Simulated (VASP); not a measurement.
# YSb (Fm-3m) in VASP: single point with r2SCAN

Aim: the single point of YSb with r2SCAN.

Program: VASP 6.6.1. These are calculated values, not measurements. Logs are shortened: lines on timing, memory, paths and dates and some standing lists are left out, and cuts for length are marked.

### 1 The cell of the first run

The structure is cubic, space group Fm-3m (No. 225). Conventional cell: a = 6.083 Å, b = 6.083 Å, c = 6.083 Å, α = 90.00°, β = 90.00°, γ = 90.00°. Y (site symmetry m-3m) has 6 Sb at 3.04 Å within 4.0 Å. Within 4.0 Å of Sb (site symmetry m-3m) lie 6 Y at 3.04 Å.

### 2 Single point, r2SCAN

The input, POSCAR:

```
YSb
1.0
    0.0000000000      3.0414560000      3.0414560000
    3.0414560000      0.0000000000      3.0414560000
    3.0414560000      3.0414560000      0.0000000000
Y Sb
1 1
Direct
    0.5000000000      0.5000000000      0.5000000000
    0.0000000000      0.0000000000      0.0000000000
```

The input, INCAR.step1:

```
PREC     = Accurate       # precision mode
ENCUT    = 550            # plane-wave cutoff, eV
ISMEAR   = -1             # smearing method
SIGMA    = 0.0995         # smearing width, eV
LREAL    = F              # projectors in reciprocal space
LASPH    = T              # aspherical terms in the spheres
NELM     = 120            # most SCF steps
NBANDS   = 15             # bands
GGA      = PE             # functional
ALGO     = Normal         # electronic algorithm
EDIFF    = 1E-5           # SCF threshold, eV
LWAVE    = T              # write WAVECAR
LCHARG   = F              # write CHGCAR
GGA_COMPAT= F
```

The input, INCAR.step2:

```
PREC     = Accurate       # precision mode
ENCUT    = 550            # plane-wave cutoff, eV
EDIFF    = 1E-6           # SCF threshold, eV
ISMEAR   = -1             # smearing method
SIGMA    = 0.0995         # smearing width, eV
LREAL    = F              # projectors in reciprocal space
LASPH    = T              # aspherical terms in the spheres
NELM     = 120            # most SCF steps
ALGO     = Normal         # electronic algorithm
ISIF     = 2              # what is computed and relaxed
LWAVE    = F              # write WAVECAR
LCHARG   = F              # write CHGCAR
METAGGA  = R2SCAN         # meta-GGA
LMIXTAU  = T            
NBANDS   = 15             # bands
ISTART   = 1            
GGA_COMPAT= F
```

The input, KPOINTS:

```
regular mesh
0
Gamma
  10 10 10
```

Potentials or basis: VASP PAW PBE potentials, release 64 (Y_sv, Sb).

On the command line:

```sh
$ cat potpaw_PBE.64/Y_sv/POTCAR potpaw_PBE.64/Sb/POTCAR > POTCAR
$ cp INCAR.step1 INCAR
$ mpirun -np 1 vasp_std > vasp.out
$ cp INCAR.step2 INCAR
$ mpirun -np 1 vasp_std > vasp.out
```

OUTCAR:

```text
PREC = Accurate
   ENCUT = 550
   EDIFF = 1E-6
   ISMEAR = -1
   LREAL = F
   LASPH = T
   NELM = 120
   ISIF = 2
   METAGGA = R2SCAN
   ISTART = 1

 ion  position               nearest neighbor table
   1  0.500  0.500  0.500-   2 3.04   2 3.04   2 3.04   2 3.04   2 3.04   2 3.04
   2  0.000  0.000  0.000-   1 3.04   1 3.04   1 3.04   1 3.04   1 3.04   1 3.04

  LATTYP: Found a face centered cubic cell.
 ALAT       =     6.0829120000

  Lattice vectors:

 A1 = (   0.0000000000,   3.0414560000,   3.0414560000)
 A2 = (   3.0414560000,   0.0000000000,   3.0414560000)
 A3 = (   3.0414560000,   3.0414560000,   0.0000000000)

Analysis of symmetry for initial positions (statically):
=====================================================================
 Subroutine PRICEL returns:
 Original cell was already a primitive cell.

 Routine SETGRP: Setting up the symmetry group for a
 face centered cubic supercell.

 Subroutine GETGRP returns: Found 48 space group operations
 (whereof 48 operations were pure point group operations)
 out of a pool of 48 trial point group operations.

The static configuration has the point symmetry O_h .

Analysis of symmetry for dynamics (positions and initial velocities):
=====================================================================
 Subroutine PRICEL returns:
 Original cell was already a primitive cell.

 Routine SETGRP: Setting up the symmetry group for a
 face centered cubic supercell.

 Subroutine GETGRP returns: Found 48 space group operations
 (whereof 48 operations were pure point group operations)
 out of a pool of 48 trial point group operations.

The dynamic configuration has the point symmetry O_h .

 Subroutine INISYM returns: Found 48 space group operations
 (whereof 48 operations are pure point group operations),
 and found     1 'primitive' translations

----------------------------------------------------------------------------------------

                                     Primitive cell

  volume of cell :      56.2697

  direct lattice vectors                    reciprocal lattice vectors
     0.000000000  3.041456000  3.041456000    -0.164394948  0.164394948  0.164394948
     3.041456000  0.000000000  3.041456000     0.164394948 -0.164394948  0.164394948
     3.041456000  3.041456000  0.000000000     0.164394948  0.164394948 -0.164394948

  length of vectors
     4.301268325  4.301268325  4.301268325     0.284740402  0.284740402  0.284740402

  position of ions in fractional coordinates (direct lattice)
     0.500000000  0.500000000  0.500000000
     0.000000000  0.000000000  0.000000000

  ion indices of the primitive-cell ions
   primitive index   ion index
                 1           1
                 2           2

----------------------------------------------------------------------------------------

 KPOINTS: regular mesh

Automatic generation of k-mesh.
 Grid dimensions read from file:
 generate k-points for:   10   10   10

 Generating k-lattice:

  Cartesian coordinates                     Fractional coordinates (reciprocal lattice)
    -0.016439495  0.016439495  0.016439495     0.100000000  0.000000000  0.000000000
     0.016439495 -0.016439495  0.016439495     0.000000000  0.100000000  0.000000000
     0.016439495  0.016439495 -0.016439495     0.000000000  0.000000000  0.100000000

  Length of vectors
     0.028474040  0.028474040  0.028474040

  Shift w.r.t. Gamma in fractional coordinates (k-lattice)
     0.000000000  0.000000000  0.000000000

 Subroutine IBZKPT returns following result:
 ===========================================

 Found     47 irreducible k-points:

 Following reciprocal coordinates:
            Coordinates               Weight
  0.000000  0.000000  0.000000      1.000000
  0.100000  0.000000  0.000000      8.000000
  0.200000  0.000000  0.000000      8.000000
  0.300000  0.000000  0.000000      8.000000
  0.400000  0.000000  0.000000      8.000000
  0.500000  0.000000  0.000000      4.000000
[... 16 lines left out ...]
  0.300000  0.300000  0.000000      6.000000
  0.400000  0.300000  0.000000     24.000000
 [... further k-points ...]
   k-points           NKPTS =     47   k-points in BZ     NKDIM =     47   number of bands    NBANDS=     15
   number of dos      NEDOS =    301   number of ions     NIONS =      2
   total plane-waves  NPLWV =  46656
   dimension x,y,z NGX =    36 NGY =   36 NGZ =   36
   dimension x,y,z NGXF=    72 NGYF=   72 NGZF=   72
   ions per type =               1   1
   NGX,Y,Z   is equivalent  to a cutoff of  13.91, 13.91, 13.91 a.u.
   NGXF,Y,Z  is equivalent  to a cutoff of  27.83, 27.83, 27.83 a.u.
 SYSTEM =  unknown system
   PREC   = accura    normal or accurate (medium, high low for compatibility)
   ISTART =      1    job   : 0-new  1-cont  2-samecut
   ICHARG =      0    charge: 1-file 2-atom 10-const
   ISPIN  =      1    spin polarized calculation?
   LNONCOLLINEAR =      F non collinear calculations
   LSORBIT =      F    spin-orbit coupling
   LASPH  =      T    aspherical Exc in radial PAW
   ENCUT  =  550.0 eV  40.42 Ry    6.36 a.u.   8.22  8.22  8.22*2*pi/ulx,y,z
   NELM   =    120;   NELMIN=  2; NELMDL=  0     # of ELM steps
   EDIFF  = 0.1E-05   stopping-criterion for ELM
   LREAL  =      F    real-space projection
   EDIFFG = 0.1E-04   stopping-criterion for IOM
   NSW    =      0    number of steps for IOM
   IBRION =     -1    ionic relax: 0-MD 1-quasi-New 2-CG
   NFREE  =      0    steps in history (QN), initial steepest desc. (CG)
   ISIF   =      2    stress and relaxation
   ISYM   =      2    0-nonsym 1-usesym 2-fastsym
   POTIM  = 0.5000    time-step for ionic-motion
   TEBEG  =    0.0;   TEEND  =   0.0 temperature during run
   PSTRESS=    0.0 pullay stress
   NELECT =      16.0000    total number of electrons
   NUPDOWN=      -1.0000    fix difference up-down
   EMIN   =  10.00;   EMAX   =-10.00  energy-range for DOS
   EFERMI =   0.00;   METHOD = LEGACY
   ISMEAR =    -1;   SIGMA  =   0.10  broadening in eV -4-tet -1-fermi 0-gaus
   EFERMI_NEDOS =   21; number of points for ismear=-14 and -15
   IALGO  =     38    algorithm
   IMIX   =      4    mixing-type and parameters
     AMIX     =   0.40;   BMIX     =  1.00
     AMIX_MAG =   1.60;   BMIX_MAG =  1.00
  volume/ion in A,a.u.               =      28.13       189.86
  Fermi-wavevector in a.u.,A,eV,Ry     =   1.076523  2.034333 15.767814  1.158902
  Thomas-Fermi vector in A             =   2.212410
   LORBIT       =      0    0 simple, 1 ext, 2 COOP (PROOUT), +10 PAW based schemes
   METAGGA = R2SCAN    functional components
   LHFCALC =     F    Hartree Fock is set to
   AEXX    =    0.0000 exact exchange contribution
   IVDW    =     0    specifies the selected vdW correction
   LEPSILON=     F    determine dielectric tensor
   LRPA    =     F    only Hartree local field effects (RPA)
 non-spin polarized calculation
  energy-cutoff  :      550.00
  volume of cell :       56.27
 maximum number of plane-waves:      1676
 NGX is ok and might be reduce to    36
   NGX = 17   NGY = 17   NGZ = 17

 number of electron      16.0000001 magnetization

 Free energy of the ion-electron system (eV)
  ---------------------------------------------------
  ext. energy  EPLUGINS =         0.00000000
  ---------------------------------------------------
  free energy    TOTEN  =       -48.74693191 eV

  energy without entropy =      -48.73851172  energy(sigma->0) =      -48.74272182

 E-fermi :   5.6176     XC(G=0): -10.3929

 val. band max:        5.5668968625   @ k =   0.1000   0.0000   0.0000
 cond. band min:       5.6278803053   @ k =   0.3000   0.3000   0.0000
 fundamental gap:      0.0609834428
 Fermi energy:         5.6176117549

 k-point     1 :       0.0000    0.0000    0.0000
  band No.  band energies     occupation
      1     -38.7136      2.00000
      2     -18.0310      2.00000
      3     -18.0310      2.00000
      4     -18.0310      2.00000
      5      -4.9469      2.00000
      6       6.2872      0.00239
      7       6.2872      0.00239
      8       6.2872      0.00239
      9       6.8604      0.00001
     10       6.8604      0.00001
     11       6.8604      0.00001
     12       7.4380      0.00000
     13       7.4380      0.00000
     14      10.7324      0.00000
     15      12.6953      0.00000

 k-point     2 :       0.1000    0.0000    0.0000
  band No.  band energies     occupation
      1     -38.7129      2.00000
      2     -18.0442      2.00000
      3     -18.0314      2.00000
      4     -18.0314      2.00000
      5      -4.8277      2.00000
      6       5.2415      1.95539
      7       5.5669      1.24949
      8       5.5669      1.24947
      9       7.0562      0.00000
     10       7.0562      0.00000
     11       7.3317      0.00000
     12       8.2686      0.00000
     13       8.2686      0.00000
     14      11.3542      0.00000
     15      13.0318      0.00000

 k-point     3 :       0.2000    0.0000    0.0000
  band No.  band energies     occupation
      1     -38.7111      2.00000
      2     -18.0784      2.00000
      3     -18.0325      2.00000
      4     -18.0325      2.00000
      5      -4.4892      2.00000
      6       3.7850      2.00000
      7       4.7092      1.99978
      8       4.7092      1.99978
      9       7.4259      0.00000
     10       7.4259      0.00000
     11       7.6235      0.00000
     12       9.6404      0.00000
     13       9.6404      0.00000
     14      12.3835      0.00000
     15      13.6971      0.00000
[... 343 lines left out ...]
 k-point    23 :       0.3000    0.3000    0.0000
  band No.  band energies     occupation
      1     -38.7070      2.00000
      2     -18.1016      2.00000
      3     -18.0591      2.00000
      4     -18.0591      2.00000
      5      -3.9647      2.00000
      6       2.4132      2.00000
      7       4.7978      1.99947
      8       4.7978      1.99947
      9       5.6279      0.94844
     10       7.9996      0.00000
     11       9.5890      0.00000
     12       9.5890      0.00000
     13       9.9814      0.00000
     14      11.8650      0.00000
     15      15.3495      0.00000

 k-point    24 :       0.4000    0.3000    0.0000
  band No.  band energies     occupation
      1     -38.7055      2.00000
      2     -18.1189      2.00000
      3     -18.0662      2.00000
      4     -18.0629      2.00000
      5      -3.7511      2.00000
      6       2.2397      2.00000
      7       4.1599      2.00000
      8       4.5553      1.99995
      9       5.9554      0.06490
     10       8.4061      0.00000
     11       9.5323      0.00000
     12       9.7228      0.00000
     13      10.6387      0.00000
     14      11.0268      0.00000
     15      14.8323      0.00000

 [... further k-points ...]

------------------------ aborting loop because EDIFF is reached ----------------------------------------

  FORCE on cell =-STRESS in cart. coord.  units (eV):
  Direction    XX          YY          ZZ          XY          YZ          ZX
  --------------------------------------------------------------------------------------
  -------------------------------------------------------------------------------------
  Total        1.5791763      1.5791763      1.5791763      0.0000000     -0.0000000      0.0000000
  in kB       44.9641713     44.9641713     44.9641713      0.0000000     -0.0000000      0.0000000
  external PRESSURE =      44.9641713 kB  Pullay stress =       0.0000000 kB

 VOLUME and BASIS-vectors are now :
 -----------------------------------------------------------------------------
  energy-cutoff  :      550.00
  volume of cell :       56.27
      direct lattice vectors                 reciprocal lattice vectors
     0.000000000  3.041456000  3.041456000    -0.164394948  0.164394948  0.164394948
     3.041456000  0.000000000  3.041456000     0.164394948 -0.164394948  0.164394948
     3.041456000  3.041456000  0.000000000     0.164394948  0.164394948 -0.164394948

 POSITION                                       TOTAL-FORCE (eV/Angst)
 -----------------------------------------------------------------------------------
      3.04146      3.04146      3.04146        -0.000000     -0.000000     -0.000000
      0.00000      0.00000      0.00000         0.000000      0.000000      0.000000
 -----------------------------------------------------------------------------------
    total drift:                                0.000000      0.000000      0.000000

  FREE ENERGIE OF THE ION-ELECTRON SYSTEM (eV)
  ---------------------------------------------------
  free  energy   TOTEN  =       -48.7469319083 eV

  energy  without entropy=      -48.7385117223  energy(sigma->0) =      -48.74272182
```

It used 190 s of CPU time on 1 thread of Intel(R) Xeon(R) Processor (Emerald Rapids), on a shared host.

Results:

| Item | Value |
| --- | --- |
| Free energy | -48.7469 eV |
| Pressure | 4.5 GPa |
| Band gap on the k mesh | zero (bands 8 and 9 overlap by 1.11 eV) |

Caveat: the cell stands under pressure; the PAW data sets were made with another functional, which shifts forces and pressure a little; spin-orbit coupling is left out, which moves the levels of the heavy elements.

The gap in the log of VASP goes by the Fermi energy; the results here count the filled bands.